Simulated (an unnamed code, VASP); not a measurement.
# Cross-check of P (blue phosphorene 4 layers, AA') between VASP and the unnamed code, part 2 of 2

Aim: how closely do two programs agree when they are given the same cell, functional and k mesh? Of the first pair: The structure shown is the start of the unnamed-code relaxation below; VASP solves that cell, so the two are compared at the walk's first step.

VASP 6.6.1 and the unnamed code.

So far: Starting point; the unnamed code: relaxation, PBE with D3(BJ).

## Step 3: VASP: single point, PBE with D3(BJ), start cell, pair 1

Level of this step: PBE with D3(BJ); plane waves and PAW (P) (VASP).

The same cell, functional, mesh and smearing now go to VASP, with its own data sets.

Lines of VASP's logs that name or quote its potential files are left out.

File INCAR:

```
SYSTEM = P
PREC = Accurate
ENCUT = 400
EDIFF = 1E-06
NELM = 120
ISMEAR = -1
SIGMA = 0.05
LREAL = .FALSE.
ALGO = Normal
GGA = PE
IVDW = 12
NBANDS = 28
LORBIT = 11
LWAVE = .FALSE.
LCHARG = .FALSE.
ISIF = 2
LDIPOL = .TRUE.
IDIPOL = 3
DIPOL = 0.5 0.5 0.5
LVHAR = .TRUE.
LASPH = .TRUE.
GGA_COMPAT = .FALSE.
EFERMI = MIDGAP
NELMDL = -8
KPAR = 2
```

File POSCAR:

```
P
1.0
    3.2800000000      0.0000000000      0.0000000000
   -1.6400000000      2.8405630000      0.0000000000
    0.0000000000      0.0000000000     60.1600000000
P
8
Direct
    0.6666666080      0.3333332160      0.3789893617
    0.3333333920      0.6666667840      0.3996010638
    0.3333333920      0.6666667840      0.4527925532
    0.6666666080      0.3333332160      0.4734042553
    0.6666666080      0.3333332160      0.5265957447
    0.3333333920      0.6666667840      0.5472074468
    0.3333333920      0.6666667840      0.6003989362
    0.6666666080      0.3333332160      0.6210106383
```

File KPOINTS:

```
Automatic mesh
0
Gamma
12 12 1
0 0 0
```

PAW data sets: P (PBE family, release 64).

Command:

```
$ mpirun -np 2 vasp_std
```

Numbers of over 12 decimals in the logs are rounded to 6 here.

The program printed:

```text
[banner, memory and clock lines left out]
running    2 mpi-ranks, on    1 nodes
 distrk:  each k-point on    1 cores,    2 groups
 distr:  one band on    1 cores,    1 groups

 POSCAR found type information on POSCAR P
 POSCAR found :  1 types and       8 ions
 LDA part: xc-table for (Slater+PW92), standard interpolation
|                                                                             |
|           W    W    AA    RRRRR   N    N  II  N    N   GGGG   !!!           |
|           W    W   A  A   R    R  NN   N  II  NN   N  G    G  !!!           |
|           W    W  A    A  R    R  N N  N  II  N N  N  G       !!!           |
|           W WW W  AAAAAA  RRRRR   N  N N  II  N  N N  G  GGG   !            |
|           WW  WW  A    A  R   R   N   NN  II  N   NN  G    G                |
|           W    W  A    A  R    R  N    N  II  N    N   GGGG   !!!           |
|                                                                             |
|     One of the lattice vectors is very long (>50 A), but AMIN is rather     |
|     large. This can spoil convergence since charge sloshing might occur     |
|     along the long lattice vector. If problems with convergence are         |
|     observed, try to decrease AMIN to a smaller value (e.g. 0.01).          |
|     Note: This warning only applies if the self-consistency cycle is        |
|     used.                                                                   |
|                                                                             |

 POSCAR, INCAR and KPOINTS ok, starting setup
 FFT: planning ... GRIDC
 FFT: planning ... GRID_SOFT
 FFT: planning ... GRID
 WAVECAR not read
 entering main loop
       N       E                     dE             d eps       ncg     rms          rms(c)
DAV:   1     0.265424062710E+03    0.26542E+03   -0.11285E+04  1128   0.828E+02
DAV:   2    -0.964071911930E+01   -0.27506E+03   -0.26049E+03  1588   0.178E+02
DAV:   3    -0.416717618241E+02   -0.32031E+02   -0.31770E+02  1308   0.683E+01
DAV:   4    -0.425656658449E+02   -0.89390E+00   -0.88917E+00  1508   0.141E+01
DAV:   5    -0.425907468039E+02   -0.25081E-01   -0.25051E-01  1636   0.217E+00
DAV:   6    -0.425914109717E+02   -0.66417E-03   -0.66404E-03  1568   0.348E-01
DAV:   7    -0.425914311010E+02   -0.20129E-04   -0.20126E-04  1660   0.483E-02
DAV:   8    -0.425914315109E+02   -0.40987E-06   -0.40952E-06  1308   0.692E-03    0.142E+01
DAV:   9    -0.423062109720E+02    0.28522E+00   -0.18397E-01  1240   0.179E+00    0.839E+00
DAV:  10    -0.421924083231E+02    0.11380E+00   -0.34616E-01  1328   0.247E+00    0.467E-01
DAV:  11    -0.421944506700E+02   -0.20423E-02   -0.34856E-02  1276   0.876E-01    0.257E-01
DAV:  12    -0.421946454147E+02   -0.19474E-03   -0.15025E-03  1500   0.191E-01    0.185E-01
DAV:  13    -0.421947211017E+02   -0.75687E-04   -0.24768E-04  1352   0.786E-02    0.923E-02
DAV:  14    -0.421948631819E+02   -0.14208E-03   -0.37364E-04  1252   0.953E-02    0.390E-02
DAV:  15    -0.421948736369E+02   -0.10455E-04   -0.43035E-05  1384   0.315E-02    0.184E-02
DAV:  16    -0.421948854354E+02   -0.11798E-04   -0.28852E-06  1160   0.885E-03    0.120E-02
DAV:  17    -0.421949288912E+02   -0.43456E-04   -0.29698E-05  1244   0.223E-02    0.158E-02
DAV:  18    -0.421949294522E+02   -0.56092E-06   -0.13886E-06   892   0.626E-03
   1 F= -.44570408E+02 E0= -.44560548E+02  d E =-.197205E-01
```

From OUTCAR (step 3):

```text
ion  position               nearest neighbor table
   1  0.667  0.333  0.379-   2 2.26   2 2.26   2 2.26
   2  0.333  0.667  0.400-   1 2.26   1 2.26   1 2.26
   3  0.333  0.667  0.453-   4 2.26   4 2.26   4 2.26
   4  0.667  0.333  0.473-   3 2.26   3 2.26   3 2.26
   5  0.667  0.333  0.527-   6 2.26   6 2.26   6 2.26
   6  0.333  0.667  0.547-   5 2.26   5 2.26   5 2.26
   7  0.333  0.667  0.600-   8 2.26   8 2.26   8 2.26
   8  0.667  0.333  0.621-   7 2.26   7 2.26   7 2.26

  LATTYP: Found a hexagonal cell.
 ALAT       =     3.2800000000
 C/A-ratio  =    18.3414634146

 Subroutine GETGRP returns: Found 12 space group operations
 (whereof 12 operations were pure point group operations)

The static configuration has the point symmetry D_3h.

 Found     19 irreducible k-points:

   k-points           NKPTS =     19   k-points in BZ     NKDIM =     19   number of bands    NBANDS=     28

   dimension x,y,z NGX =    24 NGY =   24 NGZ =  392
   dimension x,y,z NGXF=    48 NGYF=   48 NGZF=  784

   ENCUT  =  400.0 eV  29.40 Ry    5.42 a.u.   5.35  5.35 98.11*2*pi/ulx,y,z

   NELECT =      40.0000    total number of electrons

 k-points in reciprocal lattice and weights: Automatic mesh
   0.00000000  0.00000000  0.00000000       0.007
   0.08333333  0.00000000  0.00000000       0.042
   0.16666667  0.00000000  0.00000000       0.042
   0.25000000  0.00000000  0.00000000       0.042
   0.33333333  0.00000000  0.00000000       0.042
   0.41666667  0.00000000  0.00000000       0.042
   0.50000000  0.00000000  0.00000000       0.021
   0.08333333  0.08333333  0.00000000       0.042
   0.16666667  0.08333333  0.00000000       0.083
[...]
0.33333333  0.25000000  0.00000000       0.083
   0.33333333  0.33333333  0.00000000       0.014

 dipolmoment           0.000000      0.000000     -0.000000 electrons x Angstroem

 average (electrostatic) potential at core
       1 -91.1422       2 -91.1401       3 -91.1240       4 -91.1336       5 -91.1336
       6 -91.1240       7 -91.1401       8 -91.1422

 E-fermi :  -1.5435

 k-point     1 :       0.0000    0.0000    0.0000
  band No.  band energies     occupation
    ...
     16      -3.1780      2.00000
     17      -3.1441      2.00000
     18      -3.1441      2.00000
     19      -2.7420      2.00000
     20      -1.6096      1.57942
     21       0.6698      0.00000
     22       0.6995      0.00000
     23       0.7011      0.00000
     24       0.7332      0.00000
     25       0.7740      0.00000
    ...

 k-point     2 :       0.0833    0.0000    0.0000
  band No.  band energies     occupation
    ...
     16      -3.4638      2.00000
     17      -3.4254      2.00000
     18      -3.3908      2.00000
     19      -2.6772      2.00000
     20      -1.5772      1.32488
     21       0.3684      0.00000
     22       0.4564      0.00000
     23       0.5622      0.00000
     24       0.6492      0.00000
     25       0.9964      0.00000
    ...

 k-point     3 :       0.1667    0.0000    0.0000
  band No.  band energies     occupation
    ...
     16      -3.9603      2.00000
     17      -3.9243      2.00000
     18      -3.6688      2.00000
     19      -2.5619      2.00000
     20      -1.5588      1.15195
     21      -0.3677      0.00000
     22      -0.2387      0.00000
     23      -0.0818      0.00000
     24       0.0616      0.00000
     25       1.5600      0.00000
    ...

 Edisp (eV)   -2.37548

  Total      -1.53478    -1.53478     3.40146     0.00000     0.00000     0.00000
  in kB      -4.38702    -4.38702     9.72278     0.00000     0.00000     0.00000
  external pressure =        0.32 kB  Pullay stress =        0.00 kB

  energy-cutoff  :      400.00
  volume of cell :      560.51
      direct lattice vectors                 reciprocal lattice vectors
     3.280000000  0.000000000  0.000000000     0.304878049  0.176021444  0.000000000
    -1.640000000  2.840563000  0.000000000     0.000000000  0.352042887  0.000000000
     0.000000000  0.000000000 60.160000000     0.000000000  0.000000000  0.016622340

 POSITION                                       TOTAL-FORCE (eV/Angst)
 -----------------------------------------------------------------------------------
      1.64000      0.94685     22.80000         0.000000      0.000000      0.058570
      0.00000      1.89371     24.04000        -0.000000     -0.000000     -0.476818
      0.00000      1.89371     27.24000         0.000000      0.000000      0.495194
      1.64000      0.94685     28.48000        -0.000000      0.000000     -0.410903
      1.64000      0.94685     31.68000        -0.000000     -0.000000      0.410903
      0.00000      1.89371     32.92000        -0.000000      0.000000     -0.495194
      0.00000      1.89371     36.12000        -0.000000     -0.000000      0.476818
      1.64000      0.94685     37.36000         0.000000      0.000000     -0.058570
 -----------------------------------------------------------------------------------
    total drift:                               -0.000000     -0.000002      0.000000

  FREE ENERGIE OF THE ION-ELECTRON SYSTEM (eV)
  ---------------------------------------------------
  free  energy   TOTEN  =       -44.5704083416 eV

  energy  without entropy=      -44.5506878243  energy(sigma->0) =      -44.56054808

 vacuum level on the upper side and lower side of the slab         3.119         3.119

 total charge
# of ion       s       p       d       tot
------------------------------------------
    1        1.098   1.350   0.000   2.448
    2        1.104   1.354   0.000   2.457
    3        1.106   1.349   0.000   2.455
    4        1.106   1.348   0.000   2.453
    5        1.106   1.348   0.000   2.453
    6        1.106   1.349   0.000   2.455
    7        1.104   1.354   0.000   2.457
    8        1.098   1.350   0.000   2.448
--------------------------------------------------
tot          8.826  10.802   0.000  19.628

[... 3 further parts left out ...]
```

## Step 4: Differences

Known differences besides the potentials themselves: the unnamed code cuts the interaction across the vacuum, VASP repeats the sheet with a dipole correction (LDIPOL); the cutoff is 420 eV in the unnamed code and 400 eV in VASP. Total energies have different zeros and are not compared.

Forces (eV/Å; atoms numbered as in POSCAR):

```tsv
atom	unnamed code x, y, z	VASP x, y, z
P1	0.000, 0.000, -0.013	0.000, 0.000, 0.059
P2	0.000, 0.000, -0.389	0.000, 0.000, -0.477
P3	0.000, 0.000, 0.422	0.000, 0.000, 0.495
P4	0.000, 0.000, -0.330	0.000, 0.000, -0.411
P5	0.000, 0.000, 0.330	0.000, 0.000, 0.411
P6	0.000, 0.000, -0.422	0.000, 0.000, -0.495
P7	0.000, 0.000, 0.389	0.000, 0.000, 0.477
P8	0.000, 0.000, 0.013	0.000, 0.000, -0.059
```

The forces differ by 45 meV/Å r.m.s., which is 19.5 % of the r.m.s. force of 0.232 eV/Å (both taken over all components). Where the cell holds vacuum, a pressure given here is an average over it and none of the material.

## Step 5: unnamed code: relaxation, PBE with D3(BJ)

This run makes the geometry at which the two programs are then compared.

The structure compared here is the end of the unnamed-code relaxation.

This is the run of step 2 again, met here at its other cell.

## Step 6: VASP: single point, PBE with D3(BJ), relaxed cell, pair 2

The same cell, functional, mesh and smearing now go to VASP, with its own data sets.

INCAR is that of step 3.

File POSCAR:

```
P
1.0
    3.2482921706      0.0000000000      0.0000000000
   -1.6241460853      2.8131035387      0.0000000000
    0.0000000000      0.0000000000     60.1600000008
P
8
Direct
    0.6666666667      0.3333333333      0.3610985117
    0.3333333333      0.6666666667      0.3818224606
    0.3333333333      0.6666666667      0.4468345388
    0.6666666667      0.3333333333      0.4675552303
    0.6666666667      0.3333333333      0.5324447697
    0.3333333333      0.6666666667      0.5531654612
    0.3333333333      0.6666666667      0.6181775394
    0.6666666667      0.3333333333      0.6389014883
```

KPOINTS is that of step 3.

Command:

```
$ mpirun -np 2 vasp_std
```

The program printed:

```text
[banner, memory and clock lines left out]
running    2 mpi-ranks, on    1 nodes
[...]
LDA part: xc-table for (Slater+PW92), standard interpolation
 [... a notice as in an earlier step ...]

 POSCAR, INCAR and KPOINTS ok, starting setup
[...]
entering main loop
       N       E                     dE             d eps       ncg     rms          rms(c)
DAV:   1     0.264434227640E+03    0.26443E+03   -0.11423E+04  1088   0.833E+02
DAV:   2    -0.101237759569E+02   -0.27456E+03   -0.26197E+03  1572   0.180E+02
DAV:   3    -0.423232199637E+02   -0.32199E+02   -0.32004E+02  1292   0.691E+01
DAV:   4    -0.432091489167E+02   -0.88593E+00   -0.88275E+00  1524   0.142E+01
[...]
DAV:  24    -0.428219756750E+02   -0.37406E-05   -0.37815E-08   676   0.682E-04    0.103E-03
DAV:  25    -0.428219780225E+02   -0.23474E-05   -0.37764E-08   708   0.665E-04    0.747E-04
DAV:  26    -0.428219789664E+02   -0.94398E-06   -0.62909E-09   640   0.310E-04
   1 F= -.44958480E+02 E0= -.44958479E+02  d E =-.135231E-05
```

Hardware: 2 MPI ranks of AMD EPYC 7R43 (Zen 3), shared host.

From OUTCAR (step 6):

```text
 Edisp (eV)   -2.13650

  Total      -0.30612    -0.30612    -0.45972    -0.00000     0.00000     0.00000
  in kB      -0.89218    -0.89218    -1.33984    -0.00000     0.00000     0.00000
  external pressure =       -1.04 kB  Pullay stress =        0.00 kB

 POSITION                                       TOTAL-FORCE (eV/Angst)
 -----------------------------------------------------------------------------------
      1.62415      0.93770     21.72369         0.000000      0.000000      0.089046
     -0.00000      1.87540     22.97044        -0.000000     -0.000000     -0.089429
     -0.00000      1.87540     26.88157        -0.000000     -0.000000      0.089414
      1.62415      0.93770     28.12812         0.000000      0.000000     -0.088924
      1.62415      0.93770     32.03188         0.000000      0.000000      0.088924
     -0.00000      1.87540     33.27843        -0.000000      0.000000     -0.089414
     -0.00000      1.87540     37.18956        -0.000000     -0.000000      0.089429
      1.62415      0.93770     38.43631         0.000000      0.000000     -0.089046
 -----------------------------------------------------------------------------------
    total drift:                                0.000000     -0.000000     -0.000000

  FREE ENERGIE OF THE ION-ELECTRON SYSTEM (eV)
  ---------------------------------------------------
  free  energy   TOTEN  =       -44.9584797604 eV

  energy  without entropy=      -44.9584784081  energy(sigma->0) =      -44.95847908

[... 1 part as in an earlier step ...]

[... 2 further parts left out ...]
[key lines of the parts left out:]
E-fermi :  -1.8485
```

## Step 7: Comparison

Compared:

```tsv
quantity	unnamed code	VASP	difference
gap on the k mesh (eV)	1.168	1.208	-0.040
```

Forces (eV/Å; atoms numbered as in POSCAR):

```tsv
atom	unnamed code x, y, z	VASP x, y, z
P1	0.000, 0.000, 0.000	0.000, 0.000, 0.089
P2	0.000, 0.000, 0.000	0.000, 0.000, -0.089
P3	0.000, 0.000, 0.000	0.000, 0.000, 0.089
P4	0.000, 0.000, 0.001	0.000, 0.000, -0.089
P5	0.000, 0.000, -0.001	0.000, 0.000, 0.089
P6	0.000, 0.000, 0.000	0.000, 0.000, -0.089
P7	0.000, 0.000, 0.000	0.000, 0.000, 0.089
P8	0.000, 0.000, 0.000	0.000, 0.000, -0.089
```

The forces differ by 52 meV/Å r.m.s., where the r.m.s. force is 0.000 eV/Å in the unnamed code and 0.052 eV/Å in VASP: the atoms lie near their places of rest in the unnamed code, so a percentage would say little (all taken over all components). A gap on the mesh is an upper bound, since the band edges may lie between its points. Where the cell holds vacuum, a pressure given here is an average over it and none of the material.

## Step 8: What came out

| Property | Result |
| --- | --- |
| r.m.s. force difference (single point, PBE with D3(BJ), start cell, pair 1) | 20 % of the r.m.s. force |
| r.m.s. force difference (single point, PBE with D3(BJ), relaxed cell, pair 2) | 52 meV/Å |

What this shows: The r.m.s. force difference is 20 % of the r.m.s. force (single point, PBE with D3(BJ), start cell, pair 1), beyond the 3 % picked in this series as the mark of a large difference. What causes the difference of the single point, PBE with D3(BJ), start cell, pair 1 pair stays open here. What causes the difference of the single point, PBE with D3(BJ), relaxed cell, pair 2 pair stays open here. How closely two codes agree says nothing of how well the functional describes the real material.

[Lines on the potential files, build, host, timing and source positions are cut from VASP's logs without a mark.]

[Logs are printed without paths, hosts, clocks, repeated set-up lines and the standing remarks that a program may print on its own settings, such as how far it seeks lower states.]

[Hosts, paths, dates, database ids (printed as entryN), source tags and the programs' standing remarks are cut or masked in the printed files.]

[VASP runs that did not converge can be left out without a line of their own.]
